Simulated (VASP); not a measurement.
# CeBRh3 (P4mm) in VASP: notebook

The runs below take CeBRh3 through single point, with r2SCAN.

All numbers are computed with VASP 6.6.1; they aren't measurements. Logs are shortened: lines on timing, memory, paths and dates and some standing lists are left out, and cuts for length are marked.

## Step 1: The cell of the first run

The structure is tetragonal, space group P4mm (No. 99). The conventional cell has a = 3.959 Å, b = 3.959 Å, c = 5.018 Å, α = 90.00°, β = 90.00°, γ = 90.00°. Rh (site symmetry 4mm) has 2 B at 2.21 to 2.81 Å and 4 Rh at 2.82 Å and 4 Ce at 2.86 Å within 2.9 Å. Rh (site symmetry 2mm) has 2 B at 2.13 Å and 6 Rh at 2.80 to 2.82 Å within 2.9 Å. B (site symmetry 4mm) has 6 Rh at 2.13 to 2.81 Å within 2.9 Å. Within 3.8 Å of Ce (site symmetry 4mm) lie 12 Rh at 2.86 to 3.28 Å and 4 B at 3.23 Å.

## Step 2: Single point, r2SCAN

POSCAR

```
CeBRh3
1.0
    3.9588340000      0.0000000000      0.0000000000
    0.0000000000      3.9588340000      0.0000000000
    0.0000000000      0.0000000000      5.0178040000
Rh B Ce
3 1 1
Direct
    0.5000000000      0.5000000000      0.1201000000
    0.0000000000      0.5000000000      0.5209000000
    0.5000000000      0.0000000000      0.5209000000
    0.5000000000      0.5000000000      0.6800000000
    0.0000000000      0.0000000000      0.0000000000
```

INCAR.step1

```
SYSTEM = CeBRh3
PREC = Accurate ; ENCUT = 520
ISMEAR = -1 ; SIGMA = 0.1
LREAL = .False. ; LASPH = .True.
NELM = 100 ; NBANDS = 38
GGA = PE ; ALGO = Normal
EDIFF = 1E-4 ; LWAVE = .True.
LCHARG = .False.
```

INCAR.step2

```
SYSTEM = CeBRh3
PREC = Accurate ; ENCUT = 520
EDIFF = 1E-6 ; ISMEAR = -1
SIGMA = 0.1 ; LREAL = .False.
LASPH = .True. ; NELM = 100
ALGO = Normal ; ISIF = 2
LWAVE = .False. ; LCHARG = .False.
METAGGA = R2SCAN ; LMIXTAU = .True.
NBANDS = 38 ; ISTART = 1
```

KPOINTS

```
regular mesh
0
Gamma
  5 5 4
  0 0 0
```

Potentials or basis: VASP PAW PBE potentials, release 64 (Rh_pv, B, Ce).

On the command line:

```console
$ cat potpaw_PBE.64/Rh_pv/POTCAR potpaw_PBE.64/B/POTCAR potpaw_PBE.64/Ce/POTCAR > POTCAR
$ cp INCAR.step1 INCAR
$ mpirun -np 1 vasp_std > vasp.out
$ cp INCAR.step2 INCAR
$ mpirun -np 1 vasp_std > vasp.out
```

OUTCAR:

```text
SYSTEM = CeBRh3
   PREC = Accurate
   ENCUT = 520
   EDIFF = 1E-6
   ISMEAR = -1
   LREAL = .False.
   LASPH = .True.
   NELM = 100
   ISIF = 2
   METAGGA = R2SCAN
   ISTART = 1

 ion  position               nearest neighbor table
   1  0.500  0.500  0.120-   4 2.21   3 2.82   2 2.82   3 2.82   2 2.82   5 2.86   5 2.86   5 2.86
                             5 2.86
   2  0.000  0.500  0.521-   4 2.13   4 2.13   3 2.80   3 2.80   3 2.80   3 2.80   1 2.82   1 2.82
                             5 3.11   5 3.11
   3  0.500  0.000  0.521-   4 2.13   4 2.13   2 2.80   2 2.80   2 2.80   2 2.80   1 2.82   1 2.82
                             5 3.11   5 3.11
   4  0.500  0.500  0.680-   2 2.13   3 2.13   3 2.13   2 2.13   1 2.21
   5  0.000  0.000  0.000-   1 2.86   1 2.86   1 2.86   1 2.86   2 3.11   3 3.11   3 3.11   2 3.11

  LATTYP: Found a simple tetragonal cell.
 ALAT       =     3.9588340000
 C/A-ratio  =     1.2674954292

  Lattice vectors:

 A1 = (   3.9588340000,   0.0000000000,   0.0000000000)
 A2 = (   0.0000000000,   3.9588340000,   0.0000000000)
 A3 = (   0.0000000000,   0.0000000000,   5.0178040000)

Analysis of symmetry for initial positions (statically):
=====================================================================
 Subroutine PRICEL returns:
 Original cell was already a primitive cell.

 Routine SETGRP: Setting up the symmetry group for a
 simple tetragonal supercell.

 Subroutine GETGRP returns: Found  8 space group operations
 (whereof  8 operations were pure point group operations)
 out of a pool of 16 trial point group operations.

The static configuration has the point symmetry C_4v.

Analysis of symmetry for dynamics (positions and initial velocities):
=====================================================================
 Subroutine PRICEL returns:
 Original cell was already a primitive cell.

 Routine SETGRP: Setting up the symmetry group for a
 simple tetragonal supercell.

 Subroutine GETGRP returns: Found  8 space group operations
 (whereof  8 operations were pure point group operations)
 out of a pool of 16 trial point group operations.

The dynamic configuration has the point symmetry C_4v.

 Subroutine INISYM returns: Found  8 space group operations
 (whereof  8 operations are pure point group operations),
 and found     1 'primitive' translations

----------------------------------------------------------------------------------------

[... 91 lines left out ...]
   EDIFF  = 0.1E-05   stopping-criterion for ELM
   LREAL  =      F    real-space projection
   EDIFFG = 0.1E-04   stopping-criterion for IOM
   NSW    =      0    number of steps for IOM
   IBRION =     -1    ionic relax: 0-MD 1-quasi-New 2-CG
   NFREE  =      0    steps in history (QN), initial steepest desc. (CG)
   ISIF   =      2    stress and relaxation
   ISYM   =      2    0-nonsym 1-usesym 2-fastsym
   POTIM  = 0.5000    time-step for ionic-motion
   TEBEG  =    0.0;   TEEND  =   0.0 temperature during run
   PSTRESS=    0.0 pullay stress
   NELECT =      60.0000    total number of electrons
   NUPDOWN=      -1.0000    fix difference up-down
   EMIN   =  10.00;   EMAX   =-10.00  energy-range for DOS
   EFERMI =   0.00;   METHOD = LEGACY
   ISMEAR =    -1;   SIGMA  =   0.10  broadening in eV -4-tet -1-fermi 0-gaus
   EFERMI_NEDOS =   21; number of points for ismear=-14 and -15
   IALGO  =     38    algorithm
   IMIX   =      4    mixing-type and parameters
     AMIX     =   0.40;   BMIX     =  1.00
     AMIX_MAG =   1.60;   BMIX_MAG =  1.00
  volume/ion in A,a.u.               =      15.73       106.14
  Fermi-wavevector in a.u.,A,eV,Ry     =   1.495923  2.826884 30.446910  2.237785
  Thomas-Fermi vector in A             =   2.608005
   LORBIT       =      0    0 simple, 1 ext, 2 COOP (PROOUT), +10 PAW based schemes
   METAGGA = R2SCAN    functional components
   LHFCALC =     F    Hartree Fock is set to
   AEXX    =    0.0000 exact exchange contribution
   IVDW    =     0    specifies the selected vdW correction
   LEPSILON=     F    determine dielectric tensor
   LRPA    =     F    only Hartree local field effects (RPA)
 non-spin polarized calculation
  energy-cutoff  :      520.00
  volume of cell :       78.64
 maximum number of plane-waves:      2154
 NGX is ok and might be reduce to    30
   NGX = 15   NGY = 15   NGZ = 19

 number of electron      59.9999975 magnetization

 Free energy of the ion-electron system (eV)
  ---------------------------------------------------
  ext. energy  EPLUGINS =         0.00000000
  ---------------------------------------------------
  free energy    TOTEN  =      -113.95445365 eV

  energy without entropy =     -113.80660650  energy(sigma->0) =     -113.88053007

 E-fermi :   9.3990     XC(G=0): -13.4600

 val. band max:        9.3946769951   @ k =   0.4000   0.2000   0.2500
 cond. band min:       9.4086664754   @ k =   0.4000   0.0000   0.5000
 fundamental gap:      0.0139894804
 Fermi energy:         9.3989820691

 k-point     1 :       0.0000    0.0000    0.0000
  band No.  band energies     occupation
      1     -38.2170      2.00000
      2     -38.2170      2.00000
      3     -38.0510      2.00000
      4     -37.9654      2.00000
      5     -37.9654      2.00000
      6     -37.8461      2.00000
[... 727 lines left out ...]
     37      10.3469      0.00015
     38      10.8810      0.00000

------------------------ aborting loop because EDIFF is reached ----------------------------------------

  FORCE on cell =-STRESS in cart. coord.  units (eV):
  Direction    XX          YY          ZZ          XY          YZ          ZX
  --------------------------------------------------------------------------------------
  -------------------------------------------------------------------------------------
  Total       -1.9489529     -1.9489529     -5.7520932      0.0000000      0.0000000      0.0000000
  in kB      -39.7066862    -39.7066862   -117.1893706      0.0000000      0.0000000      0.0000000
  external PRESSURE =     -65.5342477 kB  Pullay stress =       0.0000000 kB

 VOLUME and BASIS-vectors are now :
 -----------------------------------------------------------------------------
  energy-cutoff  :      520.00
  volume of cell :       78.64
      direct lattice vectors                 reciprocal lattice vectors
     3.958834000  0.000000000  0.000000000     0.252599629  0.000000000  0.000000000
     0.000000000  3.958834000  0.000000000     0.000000000  0.252599629  0.000000000
     0.000000000  0.000000000  5.017804000     0.000000000  0.000000000  0.199290367

 POSITION                                       TOTAL-FORCE (eV/Angst)
 -----------------------------------------------------------------------------------
      1.97942      1.97942      0.60264         0.000000      0.000000     -0.350423
      0.00000      1.97942      2.61377        -0.000000     -0.000000     -0.241528
      1.97942      0.00000      2.61377         0.000000     -0.000000     -0.241528
      1.97942      1.97942      3.41211         0.000000     -0.000000      0.691851
      0.00000      0.00000      0.00000         0.000000     -0.000000      0.141628
 -----------------------------------------------------------------------------------
    total drift:                               -0.000000     -0.000000     -0.000096

  FREE ENERGIE OF THE ION-ELECTRON SYSTEM (eV)
  ---------------------------------------------------
  free  energy   TOTEN  =      -113.9544536456 eV

  energy  without entropy=     -113.8066065038  energy(sigma->0) =     -113.88053007
```

OUTCAR.step1:

```text
SYSTEM = CeBRh3
   PREC = Accurate
   ENCUT = 520
   ISMEAR = -1
   LREAL = .False.
   LASPH = .True.
[... 965 lines left out ...]
      1.97942      0.00000      2.61377        -0.000000     -0.000000     -0.188502
      1.97942      1.97942      3.41211        -0.000000     -0.000000      0.654975
      0.00000      0.00000      0.00000        -0.000000     -0.000000      0.098395
 -----------------------------------------------------------------------------------
    total drift:                                0.000000     -0.000000     -0.003389

  FREE ENERGIE OF THE ION-ELECTRON SYSTEM (eV)
  ---------------------------------------------------
  free  energy   TOTEN  =       -37.5784878750 eV

  energy  without entropy=      -37.4148782273  energy(sigma->0) =      -37.49668305
```

OSZICAR.step1:

```text
N       E                     dE             d eps       ncg     rms          rms(c)
DAV:   1     0.707086709805E+03    0.70709E+03   -0.32882E+04  1448   0.205E+03
DAV:   2     0.359943664380E+02   -0.67109E+03   -0.64546E+03  1404   0.524E+02
DAV:   3    -0.350728160882E+02   -0.71067E+02   -0.64282E+02  1678   0.154E+02
DAV:   4    -0.403456169864E+02   -0.52728E+01   -0.48960E+01  2122   0.340E+01
DAV:   5    -0.406986543055E+02   -0.35304E+00   -0.34899E+00  2294   0.785E+00    0.223E+01
DAV:   6    -0.387559075631E+02    0.19427E+01   -0.45035E+01  1762   0.321E+01    0.104E+01
DAV:   7    -0.433952684897E+02   -0.46394E+01   -0.37981E+01  1972   0.281E+01    0.529E+01
DAV:   8    -0.381872046901E+02    0.52081E+01   -0.27571E+01  2160   0.431E+01    0.705E+00
DAV:   9    -0.379608314424E+02    0.22637E+00   -0.24306E+00  1882   0.976E+00    0.552E+00
DAV:  10    -0.378682829627E+02    0.92548E-01   -0.27708E-01  1838   0.364E+00    0.434E+00
DAV:  11    -0.377465802519E+02    0.12170E+00   -0.54837E-02  2266   0.170E+00    0.340E+00
DAV:  12    -0.376546935603E+02    0.91887E-01   -0.30012E-02  2250   0.150E+00    0.250E+00
DAV:  13    -0.376219626097E+02    0.32731E-01   -0.11415E-02  2144   0.857E-01    0.198E+00
DAV:  14    -0.375784947299E+02    0.43468E-01   -0.55228E-02  1902   0.198E+00    0.440E-01
DAV:  15    -0.376066704759E+02   -0.28176E-01   -0.78581E-02  2246   0.217E+00    0.206E+00
DAV:  16    -0.375845762080E+02    0.22094E-01   -0.11577E-01  1934   0.302E+00    0.832E-01
DAV:  17    -0.375785204432E+02    0.60558E-02   -0.14426E-02  1756   0.104E+00    0.140E-01
DAV:  18    -0.375784878750E+02    0.32568E-04   -0.92931E-04  1634   0.226E-01
   1 F= -.37578488E+02 E0= -.37496683E+02  d E =-.163610E+00
```

Wall time 3 min (1 thread of Intel Xeon 6975P-C (Granite Rapids), shared host); peak memory 0.23 GiB.

What came out:

```
Free energy            : -113.9545 eV
Pressure               : -6.6 GPa
Largest force          : 0.692 eV/Å
Band gap on the k mesh : zero (bands 30 and 31 overlap by 0.82 eV)
```

Forces in eV/Å, atoms in the order of the input:
```
Rh   0.000  0.000 -0.350
Rh   0.000  0.000 -0.242
Rh   0.000  0.000 -0.242
B    0.000  0.000  0.692
Ce   0.000  0.000  0.142
```

Levels at points of the mesh, in eV from the Fermi level:
```tsv
k point	band 26	band 27	band 28	band 29	band 30	band 31	band 32	band 33	band 34	band 35
(0.00, 0.00, 0.00)	-1.01	-0.53	-0.13	-0.05	0.52	0.52	0.62	0.71	0.71	0.78
(0.00, 0.00, 0.50)	-1.34	-1.12	-1.12	-0.22	0.65	0.65	0.85	0.87	0.87	0.89
```

Caveat: the cell stands under tension; the PAW data sets were made with another functional, which shifts forces and pressure a little; spin-orbit coupling is left out, which moves the levels of the heavy elements; semilocal functionals describe open f shells poorly, which spoils levels, moments and volumes. Spin polarisation is off, so any magnetic state and its effect on volume and gap are missing.

(Part 1 of 2 ends here.)
